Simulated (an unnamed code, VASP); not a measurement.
# Li2SnP2 in two plane-wave programs, part 2 of 2

Wanted: the spread between two codes on one cell, functional and k mesh. The cell is taken from a series of runs on this material, whose earlier steps may have relaxed, scaled, displaced or heated it; both programs get it as it stands.

VASP 6.6.1 and the unnamed code.

So far: The structure; VASP: relaxation of cell and atoms, PBEsol.

### 3. The unnamed code: relaxation of cell and atoms, PBEsol

Level of this step: the unnamed code beside VASP: Kohn-Sham DFT, plane waves, PBEsol (unnamed code).

The unnamed code runs on its PAW soft_1 files.

The same cell, functional, mesh and smearing now go to the unnamed code, which takes its cutoff from its data sets.

The input, input.yaml:

```yaml
crystal:
  lattice:
    - [4.099, 0.0, 0.0]
    - [-2.0495, 3.54983813, 0.0]
    - [0.0, 0.0, 6.424]
  atoms:
    - { symbol: Sn, position: [0.0, 0.0, 0.0] }
    - { symbol: P, position: [0.333333333, 0.666666667, 0.2375] }
    - { symbol: P, position: [0.666666667, 0.333333333, 0.7625] }
    - { symbol: Li, position: [0.333333333, 0.666666667, 0.6246] }
    - { symbol: Li, position: [0.666666667, 0.333333333, 0.3754] }
kpoints:
  mp_grid: { grid: [8, 8, 4] }
scf:
  occupations: { method: fermi_dirac, width: 0.05 }
hamiltonian:
  xc: pbesol
  pseudopotentials: { kind: paw, paw: { folder: soft_1 }, xc_functional: pbe }
relax:
  f_tol: 0.015
  max_steps: 70
  cell: {}
output:
  forces: true
  stress: true
```

Command:

```console
dft run input.yaml --threads 4 --pin off --max-ram 8192MiB --backend cpu --events-out ev --progress --plain --runs-dir out
```

Numbers of over 12 decimals in the logs are rounded to 6 here.

The program printed:

```text
Engine: dft, aarch64-unknown-linux-gnu
Pseudopotentials: kind: paw
Pseudopotential: Sn, paw, valence charge 14, recommended cutoff 420 eV (normal), soft_1/Sn.paw
Pseudopotential: P, paw, valence charge 5, recommended cutoff 420 eV (normal), soft_1/P.paw
Pseudopotential: Li, paw, valence charge 3, recommended cutoff 420 eV (normal), soft_1/Li.paw
Functional definition: PBEsol
  exchange = pbesol_x
  correlation = pbesol_c
Crystal: 5 atoms, lattice volume = 93.474 Å³
Basis set: ecut = 420 eV, 1797 PW (Γ), exchange–correlation on 60×60×90 points (8 copies of the dense FFT grid, shifted against one another)
Bands: 20, of which v1, the nominal top of the filled ones, is band 15 counted from 1 (14 counted from 0)
Symmetry: 12 space group operations
Space group: P-3m1 (ITA 164), of the structure as read, at distance tolerance 4.5e-5 Å
k-points: 35 of 256
Non-local potential: Sn, projectors of the file, l = 0: 2, l = 1: 2, l = 2: 2, l = 3: 1
Non-local potential: P, projectors of the file, l = 0: 2, l = 1: 2, l = 2: 1
Non-local potential: Li, projectors of the file, l = 0: 3, l = 1: 2, l = 2: 1
PAW form: soft (Blöchl's): semilocal exchange-correlation on the pseudo side does not see the compensation charge
PAW frozen core: Sn, regenerated for the run's functional, and the local potential with it (the file was generated under x = pbe(κ = 0.804, μ = 0.219515), c = pbe(β = 0.066725))
PAW frozen core: P, regenerated for the run's functional, and the local potential with it (the file was generated under x = pbe(κ = 0.804, μ = 0.219515), c = pbe(β = 0.066725))
PAW one-centre angular grid: Sn, 590 points (default); XC on 64 Gauss nodes
PAW one-centre angular grid: P, 110 points (default); XC on 64 Gauss nodes
PAW one-centre angular grid: Li, 110 points (default); XC on 64 Gauss nodes
Initial density: superposition of atomic densities (chi_scale 0.1, normalization cell, long waves kept (reshape's long-wave potential 0.06 eV rms))
Initial wavefunctions: pseudopotential atomic-orbital guess
Functional: x = pbesol(κ = 0.804, μ = 0.123457), c = pbesol(β = 0.046)
SCF iter   1: F=—  HF=-7838.712364 eV  |F-HF|=—  |Δ(HF+E_count)|=         —  Δρ=3.81e-2  dr2=5.88e0  ethr=3.10e-3  ⟨swp⟩=7.2  Hψ=4228  notcnv=0
preconditioner: auto → Kerker (q_TF=auto, 2.258 Å⁻¹)  [metal: Δε(μ)=0.133 eV  Ē_g=13.554 eV  σ=0.050 eV  W_gap=0.44  n_scr=22 (ndim 8)  ℏωp=19.6 eV  f_vac=0.000  D(μ)=0.75/eV (n_scr^D=2)]
SCF iter   2: F=—  HF=-7837.799349 eV  |F-HF|=—  |Δ(HF+E_count)|=   9.13e-1  Δρ=2.28e-2  dr2=2.24e0  ethr=3.10e-3  ⟨swp⟩=2.9  Hψ=1263  notcnv=0  defer=10
SCF iter   3: F=—  HF=-7837.297055 eV  |F-HF|=—  |Δ(HF+E_count)|=   5.02e-1  Δρ=4.66e-3  dr2=5.93e-2  ethr=3.10e-3  ⟨swp⟩=3.4  Hψ=1175  notcnv=0  defer=10
SCF iter   4: F=—  HF=-7837.288270 eV  |F-HF|=—  |Δ(HF+E_count)|=   8.79e-3  Δρ=1.70e-3  dr2=5.64e-3  ethr=1.98e-4  ⟨swp⟩=3.7  Hψ=1344  notcnv=0  defer=4
SCF iter   5: F=—  HF=-7837.287593 eV  |F-HF|=—  |Δ(HF+E_count)|=   6.77e-4  Δρ=4.22e-4  dr2=4.08e-4  ethr=1.88e-5  ⟨swp⟩=2.9  Hψ=1217  notcnv=0  defer=4
SCF iter   6: F=—  HF=-7837.287570 eV  |F-HF|=—  |Δ(HF+E_count)|=   2.32e-5  Δρ=9.34e-5  dr2=1.51e-5  ethr=1.36e-6  ⟨swp⟩=2.1  Hψ=904  notcnv=0  defer=4
SCF iter   7: F=—  HF=-7837.287579 eV  |F-HF|=—  |Δ(HF+E_count)|=   8.54e-6  Δρ=2.94e-5  dr2=2.07e-6  ethr=5.05e-8  ⟨swp⟩=2.9  Hψ=1205  notcnv=0  defer=4
SCF iter   8: F=—  HF=-7837.287579 eV  |F-HF|=—  |Δ(HF+E_count)|=   5.05e-7  Δρ=9.48e-6  dr2=1.99e-7  ethr=6.91e-9  ⟨swp⟩=2.2  Hψ=890  notcnv=0  defer=4
SCF iter   9: F=-7837.287579 eV  HF=-7837.287579 eV  |F-HF|=1.38e-9  |Δ(HF+E_count)|=   5.39e-9  Δρ=2.76e-6  dr2=1.42e-8  ethr=3.33e-10  ⟨swp⟩=5.1  Hψ=2374  notcnv=0
SCF 1 converged in 9 iterations: F = -7837.287579 eV  dr2 = 1.42e-8
  greatest PAW one-centre occupation: 1.000 electrons in one spin orbital (limit 2), on the Li atom at site 4 (counted from 0), in its partial waves of l = 0
relax step   1: F+E_penalty+E_count = -7837.28757908 eV  Δ(F+E_penalty+E_count) = +0.000e0 eV  max|allowed force component| = 4.725e-1 eV/Å  Δτ_max = 0.0000 Å  P = -3.857 GPa  Ω = 93.474 Å³  (9 SCF iters, dr2 threshold 1.00e-7 eV, accepted)
[...]
relax step   3: F+E_penalty+E_count = -7837.45525277 eV  Δ(F+E_penalty+E_count) = -4.662e-2 eV  max|allowed force component| = 3.508e-1 eV/Å  Δτ_max = 0.0723 Å  P = +0.047 GPa  Ω = 86.741 Å³  energy of the carried Pulay correction = +2.878e-4 eV  (6 SCF iters, dr2 threshold 5.00e-7 eV, accepted)
[...]
relax step   4: F+E_penalty+E_count = -7837.48465999 eV  Δ(F+E_penalty+E_count) = -2.941e-2 eV  max|allowed force component| = 8.388e-2 eV/Å  Δτ_max = 0.0595 Å  P = +0.286 GPa  Ω = 87.350 Å³  energy of the carried Pulay correction = +2.609e-4 eV  (7 SCF iters, dr2 threshold 5.00e-7 eV, accepted)
[...]
relax step   5: F+E_penalty+E_count = -7837.48642248 eV  Δ(F+E_penalty+E_count) = -1.762e-3 eV  max|allowed force component| = 6.401e-3 eV/Å  Δτ_max = 0.0133 Å  P = +0.012 GPa  Ω = 87.504 Å³  energy of the carried Pulay correction = +2.541e-4 eV  (5 SCF iters, dr2 threshold 5.00e-7 eV, accepted)
[...]
relax step   6: F+E_penalty+E_count = -7837.48625632 eV  Δ(F+E_penalty+E_count) = +1.662e-4 eV  max|allowed force component| = 6.243e-3 eV/Å  Δτ_max = 0.0000 Å  P = +0.012 GPa  Ω = 87.504 Å³  stress off target by 1.76e-2 GPa  SCF on the basis re-selected at this cell (its energy is not comparable with the rows above)  (6 SCF iters)
basis re-selected at this cell: Δ(F+E_penalty+E_count) = +1.662e-4 eV, ΔP = +0.001 GPa vs the last step (what re-selecting the basis moved, of the pressure what is left beyond the Pulay correction that the steps carried, after the strain that the cell walked since its last selection, with what the two solves' SCF thresholds leave and, on support functions, any second-order correction that the steps lacked; it is no measure of the basis error at this ecutwfc). The dense FFT grid was sized anew with the basis: this SCF ran on 27×27×45 points, the steps before it on 30×30×45, so part of this shift can come from that change (see relax.cell in the input reference). [rest of the remark cut]
SCF converged after 6 iterations
Free energy (F): -7837.486256 eV
Harris-Foulkes:  -7837.486256 eV  (|F-HF|=1.82e-12)
Internal energy: -7837.479086 eV  (E = F + TS)
E sigma→0 (E₀):  -7837.482671 eV
Entropy (-TS):   -0.007171 eV (-1.434 meV/atom)
Fermi energy:    6.887174 eV
--- Per-component energies (eV) ---
  E_band       = -262.549906
  E_kinetic    = 339.273601
  E_local      = -1788.714961  (includes V_loc(G=0)·N_el)
  E_nonlocal   = 173.542803
  E_hartree    = 806.857628
  E_xc         = -286.802523
  E_vxc        = -225.838334  (∫ρ·V_xc dr)
  E_paw        = -5429.563824  (= ΣΔE_a)
  E_vpaw       = -374.529140  (= ΣTr[D̂ρ^β])
  E_aug_tail   = 0.000802  (compensation charges beyond the density's cutoff)
  E_ewald      = -1652.449643
  E_core_change = 0.377032  (= ΣΔE_core)
  E_smearing   = -0.007171  (= −TS)
  E_closure    = -0.000000  (closes the sum)
  Σ components = -7837.486256   (vs F -7837.486256, Δ=0.00e0)
--- Forces (eV/Å), atoms counted from 1 ---
  atom   1  Sn     0.00000000     0.00000000     0.00000000
  atom   2  P     -0.00000000     0.00000000    -0.00624210
  atom   3  P      0.00000000     0.00000000     0.00624210
  atom   4  Li     0.00000000    -0.00000000    -0.00624278
  atom   5  Li    -0.00000000    -0.00000000     0.00624278
  max |Σ_I F_I| component: 6.48e-17 eV/Å
--- Stress (GPa, compression-positive) ---
        0.017623      -0.000000       0.000000
       -0.000000       0.017623       0.000000
       -0.000000      -0.000000       0.002165
  P = ⅓ Tr σ = 0.0125 GPa (0.125 kbar)
--- Relaxed structure (5 steps of the walk, 5 accepted, 1 SCFs on fresh bases) ---
  F+E_penalty+E_count = -7837.48625632 eV   max|allowed force component| = 6.243e-3 eV/Å   (the final SCF, on the basis selected at the relaxed cell)
  cell:  # Å, volume = 87.5039 Å³
    - [3.897128, 0, -4.133715041185391e-18]
    - [-1.948564, 3.375012, 2.0668575205926933e-18]
    - [-6.478405812392148e-18, 0, 6.652848]
  atoms:
    - { symbol: Sn, position: [0, 0, 0] }
    - { symbol: P, position: [0.333333, 0.666667, 0.227282] }
    - { symbol: P, position: [0.666667, 0.333333, 0.772718] }
    - { symbol: Li, position: [0.333333, 0.666667, 0.615190] }
    - { symbol: Li, position: [0.666667, 0.333333, 0.384810] }
```

Elapsed: 5.3 s, on 4 threads of Arm Neoverse V2, shared host; peak memory 0.42 GiB.

The column dr2 measures how far the density is from self-consistency, as an energy; F and HF (Harris–Foulkes) agree once it is small.

### 4. Side by side

Known differences besides the potentials themselves: the cutoff is 420 eV in the unnamed code and 600 eV in VASP; the unnamed code makes its cores anew for this functional, VASP keeps those of its PBE data sets; the unnamed code adds a Pulay correction to the stress that steers its cell, VASP none. Total energies have different zeros and are not compared.

The two programs side by side:

```
                                         quantity  unnamed  VASP  difference
                                      volume (Å³)   87.50  87.52     -0.01 %
edge a after relaxation, in the typed setting (Å)   3.897  3.896     +0.03 %
edge c after relaxation, in the typed setting (Å)   6.653  6.657     -0.07 %
```

### 5. Outcome

| Property | Result |
| --- | --- |
| difference in edge c after relaxation, in the typed setting (relaxation of cell and atoms, PBEsol) | -0.068 % |

What this shows: The difference in edge c after relaxation, in the typed setting is -0.068 % (relaxation of cell and atoms, PBEsol), within the 1.2 % picked in this series as the mark of a large difference, as far as the stopping tolerances let one tell. How closely two codes agree says nothing of how well the functional describes the real material.

[Lines on the potential files, build, host, timing and source positions are cut from VASP's logs without a mark.]

[Logs are printed without paths, hosts, clocks, repeated set-up lines and the standing remarks that a program may print on its own settings, such as how far it seeks lower states.]

[Hosts, paths, dates, database ids (printed as entryN), source tags and the programs' standing remarks are cut or masked in the printed files.]

[VASP runs that did not converge can be left out without a line of their own.]
